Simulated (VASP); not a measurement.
Level of theory: PBE0 hybrid, VASP's PBE PAW potentials (set 64) (plane waves; VASP 6.6.1).

The input files of a VASP run:

INCAR:
```
# general
SYSTEM  =CdSe
PREC    =Accurate
ENCUT   =300
LREAL   =.False.
LASPH   =.True.
ISYM    =3

# electronic loop
EDIFF   =1E-6
NELM    =100
ALGO    =Normal
LMAXMIX =4

# smearing
ISMEAR  =0
SIGMA   =0.01

# functional
GGA     =PE
LHFCALC =.True.
AEXX    =0.25
HFRCUT  =-1
PRECFOCK=Fast

# ions
ISIF    =2

# output
LWAVE   =.False.
LCHARG  =.False.
```

File POSCAR:
```
CdSe
1
    0.0000000000     3.0128560000     3.0128560000
    3.0128560000     0.0000000000     3.0128560000
    3.0128560000     3.0128560000     0.0000000000
Cd Se
1 1
Direct
  0.0000000000   0.0000000000   0.0000000000
  0.7500000000   0.7500000000   0.7500000000
```

### KPOINTS
```
K-points
0
Gamma
  5 5 5
0 0 0
```

POTCAR, in this order: Cd Se (PBE.64 set). Program: vasp_std.

At this cut-off the stress carries a Pulay error, which pulls relaxed volumes low.

### Question
Estimate the energy per atom (σ→0), pressure, band gap (on the k-mesh).

### Answer

```
Property                          Result
------------------------  --------------
energy per atom (σ→0)     -3.665 eV/atom
band gap (on the k-mesh)         2.25 eV
pressure                        3.44 GPa
```

### OSZICAR
```
...
DAV:  13    -0.732932125556E+01    0.36245E-05   -0.25650E-05   290   0.460E-02    0.124E-01
DAV:  14    -0.732932742024E+01   -0.61647E-05   -0.11442E-05   275   0.303E-02    0.710E-02
DAV:  15    -0.732933377624E+01   -0.63560E-05   -0.50531E-06   280   0.191E-02    0.411E-02
DAV:  16    -0.732933810857E+01   -0.43323E-05   -0.21502E-06   259   0.118E-02    0.241E-02
DAV:  17    -0.732934065389E+01   -0.25453E-05   -0.94168E-07   216   0.755E-03    0.143E-02
DAV:  18    -0.732934207022E+01   -0.14163E-05   -0.47104E-07   200   0.527E-03    0.873E-03
DAV:  19    -0.732934283078E+01   -0.76056E-06   -0.21928E-07   190   0.350E-03
   1 F= -.73293428E+01 E0= -.73293428E+01  d E =-.281303E-44
```

The structure is zinc-blende CdSe from a computed database's entry, with the cell rescaled, so the pressure and gap belong to this set volume; how it stands against other phases isn't given here. The cell was not relaxed at this level.
